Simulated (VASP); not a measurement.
# SiBr₂: screened Coulomb integrals of an active space by constrained RPA

SiBr₂, molecule in box, 3 atoms in the cell. PBE, constrained RPA for the effective Coulomb interaction; PAW potentials Br_GW, Si_GW (PBE set).

Room added around the molecule (Å): 8; Target states: HOMO-1 to LUMO+1; Empty bands asked for: 295; Cutoff of the response function (eV): 80.

## Input

INCAR.step1:
```
ENCUT = 350
PREC = Accurate
ISMEAR = -1
SIGMA = 0.02
LASPH = True
EDIFF = 1E-7
GGA = PE
ALGO = Normal
NELM = 150
LWAVE = True
LCHARG = False
```

INCAR.step2, as INCAR.step1 but for:
```
- NELM = 150
+ NELM = 40
+ NELMIN = 12
+ NBANDS = 304
+ LOPTICS = True
```

INCAR.step3:
```
  ENCUT = 350
  PREC = Accurate
  ISMEAR = -1
  SIGMA = 0.02
  LASPH = True
  GGA = PE
  ALGO = CRPA
  NBANDS = 304
  ENCUTGW = 80
  PRECFOCK = Fast
  LOCALIZED_BASIS = BLOCH
  LWAVE = False
  LCHARG = False
  NCRPA_BANDS = 8 9 10 11
  NTARGET_STATES = 8 9 10 11
```

KPOINTS:
```
k-points
0
Gamma
  1 1 1
```

POSCAR:
```
SiBr2
1.0
    9.7500000000      0.0000000000      0.0000000000
    0.0000000000     11.1300000000      0.0000000000
    0.0000000000      0.0000000000      9.0500000000
Br Si
2 1
Direct
    0.5894923100      0.6408221000      0.5578618800
    0.4673282100      0.3591779000      0.4497182400
    0.4105076900      0.5548921800      0.4421381200
```

Commands (each step's output is kept before the next begins):
```
cat potpaw_PBE.64/Br_GW/POTCAR potpaw_PBE.64/Si_GW/POTCAR > POTCAR
cp INCAR.step1 INCAR
mpirun -np 4 vasp_std > vasp.out
cp INCAR.step2 INCAR
mpirun -np 4 vasp_std > vasp.out
cp INCAR.step3 INCAR
mpirun -np 4 vasp_std > vasp.out
```

## Result

- Screened Coulomb integral, mean over all pairs of target states (eV): 5.80
- Bare Coulomb integral, mean over all pairs (eV): 7.13
- Screened exchange between different states, mean (eV): 0.28
- Bare exchange between different states, mean (eV): 0.47

Target levels:

| Band | Energy (eV) | Occupation |
|---|---|---|
| 8 | -6.56 | 1.00 |
| 9 | -5.87 | 1.00 |
| 10 | -3.16 | 0.00 |
| 11 | -0.74 | 0.00 |

Screened density-density integrals (eV):

| Band | 8 | 9 | 10 | 11 |
|---|---|---|---|---|
| 8 | 6.65 | 5.68 | 5.43 | 5.45 |
| 9 | 5.68 | 6.44 | 6.05 | 5.60 |
| 10 | 5.43 | 6.05 | 6.58 | 5.60 |
| 11 | 5.45 | 5.60 | 5.60 | 5.61 |

Screened exchange integrals (eV):

| Band | 8 | 9 | 10 | 11 |
|---|---|---|---|---|
| 8 | 6.65 | 0.28 | 0.06 | 0.23 |
| 9 | 0.28 | 6.44 | 0.43 | 0.38 |
| 10 | 0.06 | 0.43 | 6.58 | 0.30 |
| 11 | 0.23 | 0.38 | 0.30 | 5.61 |

Bare density-density integrals (eV):

| Band | 8 | 9 | 10 | 11 |
|---|---|---|---|---|
| 8 | 8.68 | 6.73 | 6.13 | 6.42 |
| 9 | 6.73 | 8.09 | 7.61 | 6.89 |
| 10 | 6.13 | 7.61 | 8.67 | 7.09 |
| 11 | 6.42 | 6.89 | 7.09 | 6.95 |

Limits: another level lies only 0.09 eV from the targets, so small changes of the settings can swap it in.

VASP 6.6.1 took 47 s on 4 cores (Intel Xeon 6975P-C (Granite Rapids)), a shared host.
